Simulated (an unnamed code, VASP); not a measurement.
# TiTe2 (1T-TiTe2 monolayer) in two plane-wave programs

Wanted: the spread between two codes on one cell, functional and k mesh.

Method: plane waves, with VASP 6.6.1 beside it; band structure at PBE with D3(BJ), spin-orbit coupling, single point at PBE with D3(BJ) and band structure at PBE with D3(BJ), in the unnamed code.

## (1) Set-up

The cell holds 3 atoms: 1 Ti and 2 Te. Its edges and angles: a = 3.671 Å, b = 3.671 Å, c = 22.000 Å, α = 90.0°, β = 90.0°, γ = 120.0°. Vacuum lies along c.

Coordinates:

```
Ti Te
1.0
     3.67079    0.00000    0.00000
    -1.83539    3.17900    0.00000
     0.00000    0.00000   22.00000
Ti Te
1 2
Direct
  0.00000 0.00000 0.50000
  0.33333 0.66667 0.41994
  0.66667 0.33333 0.58006
```

## (2) VASP: band structure, PBE with D3(BJ), spin-orbit coupling

Levels along a path test the potential and the projectors away from the mesh points.

Lines of VASP's logs that name or quote its potential files are left out.

File INCAR:

```
SYSTEM = TiTe2
PREC = Normal
ENCUT = 350
EDIFF = 1E-06
NELM = 120
ISMEAR = 0
SIGMA = 0.03
LREAL = .FALSE.
ALGO = Fast
GGA = PE
IVDW = 12
LNONCOLLINEAR = .TRUE.
MAGMOM = 0 0 0 0 0 0 0 0 0
NBANDS = 28
GGA_COMPAT = .FALSE.
LASPH = .TRUE.
LSORBIT = .TRUE.
LMAXMIX = 4
LWAVE = .FALSE.
LCHARG = .FALSE.
KPAR = 4
IDIPOL = 3
LDIPOL = .TRUE.
DIPOL = 0.5 0.5 0.5
```

File POSCAR:

```
TiTe2
1.0
    3.6707875820      0.0000000000      0.0000000000
   -1.8353937910      3.1789952979      0.0000000000
    0.0000000000      0.0000000000     22.0000000000
Ti Te
1 2
Direct
    0.0000000000      0.0000000000      0.5000000000
    0.3333333333      0.6666666667      0.4199399544
    0.6666666667      0.3333333333      0.5800600456
```

File KPOINTS:

```
Automatic mesh
0
Gamma
9 9 1
0 0 0
```

File KPOINTS_OPT:

```
Line mode
14
Line-mode
Reciprocal
  0.00000000   0.00000000   0.00000000 GAMMA
  0.50000000   0.00000000   0.00000000 M

  0.50000000   0.00000000   0.00000000 M
  0.33333333   0.33333333   0.00000000 K

  0.33333333   0.33333333   0.00000000 K
  0.00000000   0.00000000   0.00000000 GAMMA
```

The projector-augmented-wave data sets are Ti and Te (PBE family, release 64).

Launch:

```
> mpirun -np 4 vasp_ncl
```

Numbers of over 12 decimals in the logs are rounded to 6 here.

Log:

```text
[banner, memory and clock lines left out]
running    4 mpi-ranks, on    1 nodes
 distrk:  each k-point on    1 cores,    4 groups
 distr:  one band on    1 cores,    1 groups

 POSCAR found type information on POSCAR TiTe
 POSCAR found :  2 types and       3 ions
 LDA part: xc-table for (Slater+PW92), standard interpolation
 POSCAR, INCAR and KPOINTS ok, starting setup
 FFT: planning ... GRIDC
 FFT: planning ... GRID_SOFT
 FFT: planning ... GRID
 WAVECAR not read
 entering main loop
       N       E                     dE             d eps       ncg     rms          rms(c)
DAV:   1     0.926520324731E+02    0.92652E+02   -0.37939E+03   672   0.595E+02
DAV:   2    -0.613125554596E+01   -0.98783E+02   -0.91993E+02   860   0.144E+02
DAV:   3    -0.178603183661E+02   -0.11729E+02   -0.11426E+02   848   0.543E+01
DAV:   4    -0.183751088293E+02   -0.51479E+00   -0.50566E+00   944   0.128E+01
DAV:   5    -0.183864884637E+02   -0.11380E-01   -0.11352E-01   964   0.222E+00    0.148E+01
RMM:   6    -0.179939271759E+02    0.39256E+00   -0.12880E+01   714   0.243E+01    0.892E+00
RMM:   7    -0.170902961123E+02    0.90363E+00   -0.31401E+00   676   0.111E+01    0.811E+00
RMM:   8    -0.162691702666E+02    0.82113E+00   -0.12440E+00   719   0.834E+00    0.150E+00
RMM:   9    -0.162792538209E+02   -0.10084E-01   -0.13344E-01   749   0.168E+00    0.592E-01
RMM:  10    -0.162760246775E+02    0.32291E-02   -0.12429E-02   805   0.635E-01    0.278E-01
RMM:  11    -0.162750996060E+02    0.92507E-03   -0.44851E-03   828   0.391E-01    0.788E-02
RMM:  12    -0.162749484277E+02    0.15118E-03   -0.10028E-03   890   0.191E-01    0.737E-02
RMM:  13    -0.162749390193E+02    0.94084E-05   -0.88767E-04   784   0.125E-01    0.452E-02
RMM:  14    -0.162749644407E+02   -0.25421E-04   -0.28424E-04   785   0.745E-02    0.292E-02
RMM:  15    -0.162750948025E+02   -0.13036E-03   -0.61555E-05   866   0.385E-02    0.208E-02
RMM:  16    -0.162754793131E+02   -0.38451E-03   -0.98892E-05   832   0.420E-02    0.129E-02
RMM:  17    -0.162755398501E+02   -0.60537E-04   -0.13342E-05   775   0.177E-02    0.730E-03
RMM:  18    -0.162755825064E+02   -0.42656E-04   -0.35745E-06   749   0.102E-02    0.365E-03
RMM:  19    -0.162756634227E+02   -0.80916E-04   -0.50765E-06   785   0.945E-03    0.351E-03
RMM:  20    -0.162756782507E+02   -0.14828E-04   -0.91065E-07   633   0.518E-03    0.193E-03
RMM:  21    -0.162756846923E+02   -0.64415E-05   -0.22507E-07   517   0.232E-03    0.170E-03
RMM:  22    -0.162756932443E+02   -0.85521E-05   -0.35092E-07   595   0.241E-03    0.835E-04
RMM:  23    -0.162756940240E+02   -0.77970E-06   -0.43255E-08   374   0.120E-03
   1 F= -.17360834E+02 E0= -.17360262E+02  d E =-.114268E-02  mag=     0.0000    -0.0000    -0.0000
 Start KPOINTS_OPT (optional k-point list driver)
k-point batch [1-12\42]
       N       E                     dE             ncg
DAV:   1    -0.873303248459E+02   -0.18547E+04      672
DAV:   2    -0.985530695326E+03   -0.89820E+03      824
DAV:   3    -0.109657787061E+04   -0.11105E+03      868
DAV:   4    -0.110291588918E+04   -0.63380E+01      992
DAV:   5    -0.110303887466E+04   -0.12299E+00      920
DAV:   6    -0.110304264938E+04   -0.37747E-02      956
DAV:   7    -0.110304278518E+04   -0.13580E-03      896
DAV:   8    -0.110304279089E+04   -0.57090E-05      852
DAV:   9    -0.110304279113E+04   -0.24884E-06      528
[...]
k-point batch [37-42\42]
       N       E                     dE             ncg
DAV:   1     0.190801496835E+04   -0.31308E+03      336
DAV:   2     0.148822290142E+04   -0.41979E+03      360
DAV:   3     0.142868533436E+04   -0.59538E+02      512
DAV:   4     0.142541496305E+04   -0.32704E+01      444
DAV:   5     0.142533574571E+04   -0.79217E-01      492
DAV:   6     0.142533283448E+04   -0.29112E-02      460
DAV:   7     0.142533272558E+04   -0.10891E-03      484
DAV:   8     0.142533272106E+04   -0.45178E-05      456
DAV:   9     0.142533272089E+04   -0.16987E-06      352
```

From OUTCAR (step 2):

```text
ion  position               nearest neighbor table
   1  0.000  0.000  0.500-   2 2.76   3 2.76   2 2.76   3 2.76   3 2.76   2 2.76
   2  0.333  0.667  0.420-   1 2.76   1 2.76   1 2.76
   3  0.667  0.333  0.580-   1 2.76   1 2.76   1 2.76

  LATTYP: Found a hexagonal cell.
 ALAT       =     3.6707875820
 C/A-ratio  =     5.9932642542

 Subroutine GETGRP returns: Found 12 space group operations
 (whereof 12 operations were pure point group operations)

The static configuration has the point symmetry D_3d.

 Found     12 irreducible k-points:

   k-points           NKPTS =     12   k-points in BZ     NKDIM =     12   number of bands    NBANDS=     28

   dimension x,y,z NGX =    18 NGY =   18 NGZ =  108
   dimension x,y,z NGXF=    36 NGYF=   36 NGZF=  216

   ENCUT  =  350.0 eV  25.72 Ry    5.07 a.u.   5.60  5.60 33.56*2*pi/ulx,y,z

   NELECT =      16.0000    total number of electrons

 k-points in reciprocal lattice and weights: Automatic mesh
   0.00000000  0.00000000  0.00000000       0.012
   0.11111111 -0.00000000  0.00000000       0.074
   0.22222222 -0.00000000  0.00000000       0.074
   0.33333333 -0.00000000  0.00000000       0.074
   0.44444444 -0.00000000  0.00000000       0.074
   0.11111111  0.11111111  0.00000000       0.074
   0.22222222  0.11111111  0.00000000       0.148
   0.33333333  0.11111111  0.00000000       0.148
   0.44444444  0.11111111  0.00000000       0.074
   0.22222222  0.22222222  0.00000000       0.074
   0.33333333  0.22222222  0.00000000       0.148
   0.33333333  0.33333333  0.00000000       0.025

 dipolmoment           0.000000      0.000000     -0.000000 electrons x Angstroem

 average (electrostatic) potential at core
       1 -31.8591       2 -95.5640       3 -95.5640

 E-fermi :  -1.5800

 k-point     1 :       0.0000    0.0000    0.0000
  band No.  band energies     occupation
    ...
      8      -3.2096      1.00000
      9      -2.9880      1.00000
     10      -2.9880      1.00000
     11      -2.7424      1.00000
     12      -2.7424      1.00000
     13      -1.1116      0.00000
     14      -1.1116      0.00000
     15      -1.0451      0.00000
     16      -1.0451      0.00000
     17      -1.0340      0.00000
    ...

 k-point     2 :       0.1111   -0.0000    0.0000
  band No.  band energies     occupation
    ...
     10      -2.8886      1.00000
     11      -2.6176      1.00000
     12      -2.6176      1.00000
     13      -1.7998      1.00000
     14      -1.7998      1.00000
     15      -1.3343      0.00000
     16      -1.3343      0.00000
     17      -1.1172      0.00000
     18      -1.1172      0.00000
     19      -0.2979      0.00000
    ...

 k-point     3 :       0.2222   -0.0000    0.0000
  band No.  band energies     occupation
    ...
     12      -2.8732      1.00000
     13      -2.5655      1.00000
     14      -2.5655      1.00000
     15      -1.7467      1.00000
     16      -1.7467      1.00000
     17      -1.3068      0.00000
     18      -1.3068      0.00000
     19      -0.2091      0.00000
     20      -0.2091      0.00000
     21       0.0853      0.00000
    ...

 Edisp (eV)   -1.08514

  Total       0.03841     0.03841    -0.02085     0.00000     0.00000     0.00000
  in kB       0.23972     0.23972    -0.13014     0.00000     0.00000     0.00000
  external pressure =        0.12 kB  Pullay stress =        0.00 kB

  energy-cutoff  :      350.00
  volume of cell :      256.73
      direct lattice vectors                 reciprocal lattice vectors
     3.670787582  0.000000000  0.000000000     0.272421102  0.157282397  0.000000000
    -1.835393791  3.178995298  0.000000000     0.000000000  0.314564794  0.000000000
     0.000000000  0.000000000 22.000000000     0.000000000  0.000000000  0.045454545

 POSITION                                       TOTAL-FORCE (eV/Angst)
 -----------------------------------------------------------------------------------
      0.00000      0.00000     11.00000         0.000000      0.000000      0.000000
     -0.00000      2.11933      9.23868         0.000000     -0.000000      0.001930
      1.83539      1.05967     12.76132        -0.000000      0.000000     -0.001930
 -----------------------------------------------------------------------------------
    total drift:                               -0.000000      0.000000     -0.000000

  FREE ENERGIE OF THE ION-ELECTRON SYSTEM (eV)
  ---------------------------------------------------
  free  energy   TOTEN  =       -17.3608335519 eV

  energy  without entropy=      -17.3596908678  energy(sigma->0) =      -17.36026221

 vacuum level on the upper side and lower side of the slab         3.139         3.139

 Spin-Orbit-Coupling matrix elements
 Ion:    1  E_soc:     -0.0055509
 Ion:    2  E_soc:     -0.2085495
 Ion:    3  E_soc:     -0.2085495

[... 3 further parts left out ...]
```

This run has no spin polarisation, although Ti can carry a moment. The data set Ti keeps the semicore shell frozen, which is cheaper and a little less accurate.

(Part 1 of 2 ends here.)

[Lines on the potential files, build, host, timing and source positions are cut from VASP's logs without a mark.]

[Logs are printed without paths, hosts, clocks, repeated set-up lines and the standing remarks that a program may print on its own settings, such as how far it seeks lower states.]

[Hosts, paths, dates, database ids (printed as entryN), source tags and the programs' standing remarks are cut or masked in the printed files.]
